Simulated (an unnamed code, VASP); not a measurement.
## InP: VASP beside the unnamed code

Wanted: the spread between two codes on one cell, functional and k mesh. The cell is generated by rule, not measured, and may not be a known phase. Of the first pair: The structure shown is the start of the unnamed-code relaxation below; VASP solves that cell, so the two are compared at the walk's first step.

Method: plane waves, with VASP 6.6.1 beside it; PBEsol, in the unnamed code.

### 1. The structure

Symmetry: R3m, No. 160, trigonal system. The conventional cell has a = 4.133 Å, b = 4.133 Å, c = 10.463 Å, α = 90.00°, β = 90.00°, γ = 120.00°. In has 4 P at 2.54 to 2.62 Å nearest. Nearest to P lie 4 In at 2.54 to 2.62 Å. Farther neighbours are not listed.

### 2. The unnamed code: relaxation, PBEsol

The unnamed code runs on its default PAW (the set named soft_2) files.

The two programs are compared at the cell with which this relaxation starts, whose forces are those of its first step.

input.yaml

```yaml
crystal:
  lattice:
    - [4.133, 0.0, 0.0]
    - [-2.0665, 3.5792829938, 0.0]
    - [0.0, 0.0, 10.4625200074]
  atoms:
    - { symbol: In, position: [0.0, 0.0, 0.0] }
    - { symbol: P, position: [0.0, 0.0, 0.25] }
    - { symbol: In, position: [0.3333333333, 0.6666666667, 0.3333333333] }
    - { symbol: P, position: [0.3333333333, 0.6666666667, 0.5833333333] }
    - { symbol: In, position: [0.6666666667, 0.3333333333, 0.6666666667] }
    - { symbol: P, position: [0.6666666667, 0.3333333333, 0.9166666667] }
kpoints:
  mp_grid: { grid: [6, 6, 4] }
scf:
  occupations: { method: fixed }
  max_iter: 120
hamiltonian:
  xc: pbesol
output: {}
relax:
  f_tol: 0.01
  max_steps: 40
  cell: { fix: [a, b, angles] }
```

Command:

```bash
> dft run input.yaml --threads 4 --pin off --max-ram 10240MiB --backend cpu --events-out ev --progress --plain --runs-dir out
```

Numbers of over 12 decimals in the logs are rounded to 6 here.

What it wrote:

```text
Engine: dft, aarch64-unknown-linux-gnu
Pseudopotentials: kind: paw
Pseudopotential: In, paw, valence charge 13, recommended cutoff 420 eV (normal), In.paw
Pseudopotential: P, paw, valence charge 5, recommended cutoff 420 eV (normal), P.paw
Functional definition: PBEsol
  exchange = pbesol_x
  correlation = pbesol_c
Crystal: 6 atoms, lattice volume = 154.774 Å³
Basis set: ecut = 420 eV, 2975 PW (Γ), exchange–correlation on 60×60×144 points (8 copies of the dense FFT grid, shifted against one another)
Bands: 33, of which v1, the nominal top of the filled ones, is band 27 counted from 1 (26 counted from 0)
Symmetry: 18 space group operations
Space group: R3m (ITA 160), of the structure as read, at distance tolerance 5.4e-5 Å
k-points: 24 of 144 (time reversal used)
Non-local potential: In, projectors of the file, l = 0: 2, l = 1: 2, l = 2: 2, l = 3: 2
Non-local potential: P, projectors of the file, l = 0: 2, l = 1: 2, l = 2: 2
PAW form: soft (Blöchl's): semilocal exchange-correlation on the pseudo side does not see the compensation charge
PAW frozen core: In, regenerated for the run's functional, and the local potential with it (the file was generated under x = pbe(κ = 0.804, μ = 0.219515), c = pbe(β = 0.066725))
PAW frozen core: P, regenerated for the run's functional, and the local potential with it (the file was generated under x = pbe(κ = 0.804, μ = 0.219515), c = pbe(β = 0.066725))
PAW one-centre angular grid: In, 590 points (default); XC on 64 Gauss nodes
PAW one-centre angular grid: P, 110 points (default); XC on 64 Gauss nodes
Initial density: superposition of atomic densities (neutral atoms: chi_scale 0, normalization atom), corrected by the library's trained network
Initial wavefunctions: pseudopotential atomic-orbital guess
Functional: x = pbesol(κ = 0.804, μ = 0.123457), c = pbesol(β = 0.046)
SCF iter   1: F=—  HF=-18797.552783 eV  |F-HF|=—  |Δ(HF+E_count)|=         —  Δρ=5.48e-3  dr2=7.64e-2  ethr=1.77e-3  ⟨swp⟩=5.4  Hψ=3177  notcnv=0  defer=73
preconditioner: auto → Resta (q_TF=auto, 2.289 Å⁻¹)  ε∞=3.8  [insulator: Δε(μ)=0.394 eV  Ē_g=13.101 eV  n_scr=36 (ndim 8)  ℏωp=21.9 eV  f_vac=0.023  ε∞_Penn≈3.8]
SCF iter   2: F=—  HF=-18797.530852 eV  |F-HF|=—  |Δ(HF+E_count)|=   2.19e-2  Δρ=2.24e-3  dr2=1.35e-2  ethr=1.41e-4  ⟨swp⟩=2.4  Hψ=1193  notcnv=0  defer=90
SCF iter   3: F=—  HF=-18797.527867 eV  |F-HF|=—  |Δ(HF+E_count)|=   2.98e-3  Δρ=5.03e-4  dr2=5.74e-4  ethr=2.50e-5  ⟨swp⟩=3.3  Hψ=1272  notcnv=0  defer=65
automatic band count: iteration 3 solves 32 bands in place of 33: the levels show a gap, and the empty bands left out lie too high to hold charge; the band table lists the bands solved (type scf.n_extra_bands for more)
SCF iter   4: F=—  HF=-18797.528181 eV  |F-HF|=—  |Δ(HF+E_count)|=   3.14e-4  Δρ=1.52e-4  dr2=5.72e-5  ethr=1.06e-6  ⟨swp⟩=2.6  Hψ=1408  notcnv=0  defer=65
SCF iter   5: F=—  HF=-18797.528208 eV  |F-HF|=—  |Δ(HF+E_count)|=   2.67e-5  Δρ=3.80e-5  dr2=2.72e-6  ethr=1.06e-7  ⟨swp⟩=2.0  Hψ=1388  notcnv=0  defer=65
SCF iter   6: F=—  HF=-18797.528213 eV  |F-HF|=—  |Δ(HF+E_count)|=   5.05e-6  Δρ=8.63e-6  dr2=1.58e-7  ethr=5.04e-9  ⟨swp⟩=2.4  Hψ=1183  notcnv=0  defer=65
SCF iter   7: F=-18797.528213 eV  HF=-18797.528213 eV  |F-HF|=4.66e-9  |Δ(HF+E_count)|=   5.60e-8  Δρ=1.38e-6  dr2=4.05e-9  ethr=1.85e-10  ⟨swp⟩=5.0  Hψ=2638  notcnv=0
SCF 1 converged in 7 iterations: F = -18797.528213 eV  dr2 = 4.05e-9
  greatest PAW one-centre occupation: 0.981 electrons in one spin orbital (limit 2), on the In atom at site 4 (counted from 0), in its partial waves of l = 2
relax step   1: F+E_penalty+E_count = -18797.52821297 eV  Δ(F+E_penalty+E_count) = +0.000e0 eV  max|allowed force component| = 2.432e-1 eV/Å  Δτ_max = 0.0000 Å  P = -0.902 GPa  Ω = 154.774 Å³  fix = [a, b, alpha, beta, gamma]  reactions: a +0.476, b +0.476 GPa  (7 SCF iters, dr2 threshold 1.00e-7 eV, accepted)
[...]
relax step   2: F+E_penalty+E_count = -18797.57243562 eV  Δ(F+E_penalty+E_count) = -4.422e-2 eV  max|allowed force component| = 5.141e-2 eV/Å  Δτ_max = 0.0031 Å  P = +1.207 GPa  Ω = 149.736 Å³  energy of the carried Pulay correction = +1.132e-3 eV  fix = [a, b, alpha, beta, gamma]  reactions: a +1.131, b +1.131 GPa  (6 SCF iters, dr2 threshold 6.00e-7 eV, accepted)
[...]
relax step   3: F+E_penalty+E_count = -18797.57731184 eV  Δ(F+E_penalty+E_count) = -4.876e-3 eV  max|allowed force component| = 1.582e-2 eV/Å  Δτ_max = 0.0017 Å  P = +0.504 GPa  Ω = 151.226 Å³  energy of the carried Pulay correction = +7.936e-4 eV  fix = [a, b, alpha, beta, gamma]  reactions: a +0.846, b +0.846 GPa  (5 SCF iters, dr2 threshold 6.00e-7 eV, accepted)
[...]
relax step   4: F+E_penalty+E_count = -18797.57744709 eV  Δ(F+E_penalty+E_count) = -1.352e-4 eV  max|allowed force component| = 1.510e-4 eV/Å  Δτ_max = 0.0005 Å  P = +0.568 GPa  Ω = 151.083 Å³  energy of the carried Pulay correction = +8.260e-4 eV  fix = [a, b, alpha, beta, gamma]  reactions: a +0.854, b +0.854 GPa  (4 SCF iters, dr2 threshold 8.05e-8 eV, accepted)
[...]
relax step   5: F+E_penalty+E_count = -18797.57667392 eV  Δ(F+E_penalty+E_count) = +7.732e-4 eV  max|allowed force component| = 4.169e-5 eV/Å  Δτ_max = 0.0000 Å  P = +0.567 GPa  Ω = 151.083 Å³  fix = [a, b, alpha, beta, gamma]  reactions: a +0.853, b +0.853 GPa  stress off target by 6.43e-3 GPa on what of the cell is left free  SCF on the basis re-selected at this cell (its energy is not comparable with the rows above)  (4 SCF iters)
basis re-selected at this cell: Δ(F+E_penalty+E_count) = +7.732e-4 eV, ΔP = -0.002 GPa vs the last step (what re-selecting the basis moved, of the pressure what is left beyond the Pulay correction that the steps carried, after the strain that the cell walked since its last selection, with what the two solves' SCF thresholds leave and, on support functions, any second-order correction that the steps lacked; it is no m [...]
SCF converged after 4 iterations
Free energy (F): -18797.576674 eV
Harris-Foulkes:  -18797.576674 eV  (|F-HF|=5.09e-11)
Internal energy: -18797.576674 eV  (E = F + TS)
E sigma→0 (E₀):  -18797.576674 eV
Fermi energy:    6.909710 eV
--- Per-component energies (eV) ---
  E_band       = -161.965447
  E_kinetic    = 940.971975
  E_local      = -4198.146304  (includes V_loc(G=0)·N_el)
  E_nonlocal   = 1208.404154
  E_hartree    = 1651.481649
  E_xc         = -822.493818
  E_vxc        = -480.709271  (∫ρ·V_xc dr)
  E_paw        = -13917.175821  (= ΣΔE_a)
  E_vpaw       = -935.449298  (= ΣTr[D̂ρ^β])
  E_aug_tail   = 0.000087  (compensation charges beyond the density's cutoff)
  E_ewald      = -3661.464593
  E_core_change = 0.845996  (= ΣΔE_core)
  E_smearing   = -0.000000  (= −TS)
  E_closure    = -0.000000  (closes the sum)
  Σ components = -18797.576674   (vs F -18797.576674, Δ=0.00e0)
--- Forces (eV/Å), atoms counted from 1 ---
  atom   1  In    -0.00000000     0.00000000     0.00004128
  atom   2  P      0.00000000    -0.00000000    -0.00004209
  atom   3  In    -0.00000000     0.00000000     0.00004128
  atom   4  P      0.00000000    -0.00000000    -0.00004209
  atom   5  In    -0.00000000     0.00000000     0.00004128
  atom   6  P      0.00000000    -0.00000000    -0.00004209
  max |Σ_I F_I| component: 2.43e-6 eV/Å
--- Stress (GPa, compression-positive) ---
        0.853192       0.000000      -0.000000
        0.000000       0.853192      -0.000000
       -0.000000      -0.000000      -0.006429
  P = ⅓ Tr σ = 0.5667 GPa (5.667 kbar)
--- Relaxed structure (4 steps of the walk, 4 accepted, 1 SCFs on fresh bases) ---
  F+E_penalty+E_count = -18797.57667392 eV   max|allowed force component| = 4.169e-5 eV/Å   (the final SCF, on the basis selected at the relaxed cell)
  cell:  # Å, volume = 151.0830 Å³
    - [4.133000, 0, 0]
    - [-2.066500, 3.579283, 0]
    - [0, 0, 10.213020]
  atoms:
    - { symbol: In, position: [1.632474698022795e-19, 0, 0.000503032] }
    - { symbol: P, position: [-1.6324746980227936e-19, 0, 0.249497] }
    - { symbol: In, position: [0.333333, 0.666667, 0.333836] }
    - { symbol: P, position: [0.333333, 0.666667, 0.582830] }
    - { symbol: In, position: [0.666667, 0.333333, 0.667170] }
    - { symbol: P, position: [0.666667, 0.333333, 0.916164] }
```

The job ended after 11 s (4 threads of Arm Neoverse V1, shared host; peak memory 0.46 GiB).

### 3. VASP: single point, PBEsol, start cell, pair 1

The same cell, functional and mesh now go to VASP, with its own data sets.

Lines of VASP's logs that name or quote its potential files are left out.

INCAR

```
SYSTEM = InP
PREC = Accurate
ENCUT = 400
EDIFF = 1E-06
NELM = 120
ISMEAR = 0
SIGMA = 0.01
LREAL = .FALSE.
ALGO = Normal
GGA = PS
NBANDS = 33
LORBIT = 11
LWAVE = .FALSE.
LCHARG = .FALSE.
ISIF = 2
LASPH = .TRUE.
GGA_COMPAT = .FALSE.
EFERMI = MIDGAP
KPAR = 2
```

POSCAR

```
InP
1.0
    4.1330000000      0.0000000000      0.0000000000
   -2.0665000000      3.5792830000      0.0000000000
    0.0000000000      0.0000000000     10.4625200000
In P
3 3
Direct
    0.0000000000      0.0000000000      0.0000000000
    0.3333333799      0.6666667598      0.3333333652
    0.6666666201      0.3333332402      0.6666666348
    0.0000000000      0.0000000000      0.2500000000
    0.3333333799      0.6666667598      0.5833333652
    0.6666666201      0.3333332402      0.9166666348
```

KPOINTS

```
Automatic mesh
0
Gamma
6 6 4
0 0 0
```

The projector-augmented-wave data sets are In_d and P (PBE family, release 64).

Command:

```bash
> mpirun -np 2 vasp_std
```

What it wrote:

```text
[banner, memory and clock lines left out]
running    2 mpi-ranks, on    1 nodes
 distrk:  each k-point on    1 cores,    2 groups
 distr:  one band on    1 cores,    1 groups

 POSCAR found type information on POSCAR InP
 POSCAR found :  2 types and       6 ions
|                                                                             |
|               ----> ADVICE to this user running VASP <----                  |
|                                                                             |
|     You enforced a specific xc type in the INCAR file but a different       |
|     [... a line on the potential file left out ...]
|     I HOPE YOU KNOW WHAT YOU ARE DOING!                                     |
|                                                                             |

 LDA part: xc-table for (Slater+PW92), standard interpolation
 POSCAR, INCAR and KPOINTS ok, starting setup
 FFT: planning ... GRIDC
 FFT: planning ... GRID_SOFT
 FFT: planning ... GRID
 WAVECAR not read
 entering main loop
       N       E                     dE             d eps       ncg     rms          rms(c)
DAV:   1     0.454744787440E+03    0.45474E+03   -0.21376E+04  1584   0.156E+03
DAV:   2     0.232439065779E+02   -0.43150E+03   -0.42395E+03  1617   0.409E+02
DAV:   3    -0.262744908155E+02   -0.49518E+02   -0.48841E+02  1973   0.164E+02
DAV:   4    -0.284778750484E+02   -0.22034E+01   -0.21968E+01  2007   0.361E+01
DAV:   5    -0.285938352538E+02   -0.11596E+00   -0.11594E+00  2495   0.705E+00    0.933E+00
DAV:   6    -0.274858892508E+02    0.11079E+01   -0.25096E+00  2121   0.191E+01    0.524E+00
DAV:   7    -0.274114034094E+02    0.74486E-01   -0.99536E-01  2488   0.565E+00    0.164E+00
DAV:   8    -0.273982425046E+02    0.13161E-01   -0.15208E-01  2161   0.392E+00    0.734E-01
DAV:   9    -0.273973028139E+02    0.93969E-03   -0.16653E-02  2271   0.171E+00    0.258E-01
DAV:  10    -0.273975192180E+02   -0.21640E-03   -0.13559E-03  2374   0.323E-01    0.148E-01
DAV:  11    -0.273975948115E+02   -0.75594E-04   -0.48946E-04  2298   0.191E-01    0.111E-01
DAV:  12    -0.273975930086E+02    0.18029E-05   -0.40938E-05  1895   0.375E-02    0.307E-02
DAV:  13    -0.273975989040E+02   -0.58955E-05   -0.20571E-05  1965   0.177E-02    0.116E-02
DAV:  14    -0.273975960295E+02    0.28745E-05   -0.79534E-06  1718   0.138E-02    0.654E-03
DAV:  15    -0.273975962352E+02   -0.20565E-06   -0.49900E-07   977   0.560E-03
   1 F= -.27397596E+02 E0= -.27397596E+02  d E =0.000000E+00
```

[end of part 1 of 2]

[Lines on the potential files, build, host, timing and source positions are cut from VASP's logs without a mark.]

[Logs are printed without paths, hosts, clocks, repeated set-up lines and the standing remarks that a program may print on its own settings, such as how far it seeks lower states.]

[Hosts, paths, dates, database ids (printed as entryN), source tags and the programs' standing remarks are cut or masked in the printed files.]

[VASP runs that did not converge can be left out without a line of their own.]
